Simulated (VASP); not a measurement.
Computed with PBE GGA, VASP's PBE PAW potentials (set 64) (plane waves; VASP).

Input for VASP

**KPOINTS**
```
Automatic mesh
0
Gamma
10 10 10
0 0 0
```

### POSCAR
```
MgO
1.0
  0.0000000000   2.1234462331   2.1234462331
  2.1234462331   0.0000000000   2.1234462331
  2.1234462331   2.1234462331   0.0000000000
Mg O
1 1
Cartesian
  0.0000000000   0.0000000000   0.0000000000
  2.1234462331   2.1234462331   2.1234462331
```

INCAR:
```
! general
SYSTEM = MgO
PREC   = Accurate
ENCUT  = 520
LREAL  = .FALSE.
LASPH  = .TRUE.

! electronic loop
EDIFF  = 1E-6
NELM   = 100
ALGO   = Normal

! smearing
ISMEAR = 0
SIGMA  = 0.05

! functional
GGA    = PE

! ions
IBRION = 2
NSW    = 60
ISIF   = 3
EDIFFG = -0.01

! output
LWAVE  = .FALSE.
LCHARG = .FALSE.
```

POTCAR, in this order: Mg O (PBE.64 set). Program: vasp_std.

The resulting files:

OUTCAR:
```
 ion  position               nearest neighbor table
   1  0.000  0.000  0.000-   2 2.12   2 2.12   2 2.12   2 2.12   2 2.12   2 2.12
   2  0.500  0.500  0.500-   1 2.12   1 2.12   1 2.12   1 2.12   1 2.12   1 2.12
  LATTYP: Found a face centered cubic cell.
 ALAT       =     4.2468924662
 Subroutine PRICEL returns:
 Original cell was already a primitive cell.
 Subroutine GETGRP returns: Found 48 space group operations
The static configuration has the point symmetry O_h .
The dynamic configuration has the point symmetry O_h .
 Subroutine INISYM returns: Found 48 space group operations
 Subroutine IBZKPT returns following result:
 Found     47 irreducible k-points:

 Following reciprocal coordinates:
            Coordinates               Weight
  0.000000  0.000000  0.000000      1.000000
  0.100000  0.000000  0.000000      8.000000
  0.200000  0.000000  0.000000      8.000000
  0.300000  0.000000  0.000000      8.000000
  0.400000  0.000000  0.000000      8.000000
  0.500000  0.000000  0.000000      4.000000
  0.100000  0.100000  0.000000      6.000000
  0.200000  0.100000  0.000000     24.000000
  0.300000  0.100000  0.000000     24.000000
  0.400000  0.100000  0.000000     24.000000
  0.500000  0.100000  0.000000     24.000000
 -0.400000  0.100000  0.000000     24.000000
 -0.300000  0.100000  0.000000     24.000000
 -0.200000  0.100000  0.000000     24.000000
 -0.100000  0.100000  0.000000     12.000000
  0.200000  0.200000  0.000000      6.000000
  0.300000  0.200000  0.000000     24.000000
  0.400000  0.200000  0.000000     24.000000
  0.500000  0.200000  0.000000     24.000000
 -0.400000  0.200000  0.000000     24.000000
 -0.300000  0.200000  0.000000     24.000000
 -0.200000  0.200000  0.000000     12.000000
  0.300000  0.300000  0.000000      6.000000
  0.400000  0.300000  0.000000     24.000000
...
```

### OSZICAR
```
       N       E                     dE             d eps       ncg     rms          rms(c)
DAV:   1     0.127205641204E+02    0.12721E+02   -0.48709E+03   896   0.886E+02
DAV:   2    -0.130943450022E+02   -0.25815E+02   -0.22746E+02   952   0.136E+02
DAV:   3    -0.134683510426E+02   -0.37401E+00   -0.37401E+00   896   0.185E+01
DAV:   4    -0.134688678848E+02   -0.51684E-03   -0.51684E-03  1040   0.704E-01
DAV:   5    -0.134688683467E+02   -0.46197E-06   -0.46197E-06   936   0.147E-02    0.720E+00
DAV:   6    -0.119330977454E+02    0.15358E+01   -0.10267E+01   752   0.224E+01    0.231E+00
DAV:   7    -0.119174608781E+02    0.15637E-01   -0.52239E-02   816   0.270E+00    0.132E+00
DAV:   8    -0.119117940513E+02    0.56668E-02   -0.25836E-02   768   0.243E+00    0.162E-01
DAV:   9    -0.119116862197E+02    0.10783E-03   -0.42471E-04  1064   0.186E-01    0.758E-02
DAV:  10    -0.119117965300E+02   -0.11031E-03   -0.13953E-04   792   0.126E-01    0.537E-03
DAV:  11    -0.119117967154E+02   -0.18540E-06   -0.99165E-07   952   0.901E-03
   1 F= -.11911797E+02 E0= -.11911797E+02  d E =-.119118E+02
```

### OUTCAR
```
------------------------ aborting loop because EDIFF is reached ----------------------------------------
  FORCE on cell =-STRESS in cart. coord.  units (eV):
  Direction    XX          YY          ZZ          XY          YZ          ZX
  --------------------------------------------------------------------------------------
  Total       -0.0041459     -0.0041459     -0.0041459     -0.0000000      0.0000000      0.0000000
  in kB       -0.3468764     -0.3468764     -0.3468764     -0.0000000      0.0000000      0.0000000
  external PRESSURE =      -0.3468764 kB  Pullay stress =       0.0000000 kB
  volume of cell :       19.15
      direct lattice vectors                 reciprocal lattice vectors
     0.000000000  2.123446233  2.123446233    -0.235466287  0.235466287  0.235466287
     2.123446233  0.000000000  2.123446233     0.235466287 -0.235466287  0.235466287
     2.123446233  2.123446233  0.000000000     0.235466287  0.235466287 -0.235466287
  FREE ENERGIE OF THE ION-ELECTRON SYSTEM (eV)
  ---------------------------------------------------
  free  energy   TOTEN  =       -11.9117967154 eV

  energy  without entropy=      -11.9117967154  energy(sigma->0) =      -11.91179672

 reached required accuracy - stopping structural energy minimisation
```
(Selected blocks of OUTCAR.)

The compound is MgO in the rock salt structure. It was relaxed first. The start is the result of an earlier pass.
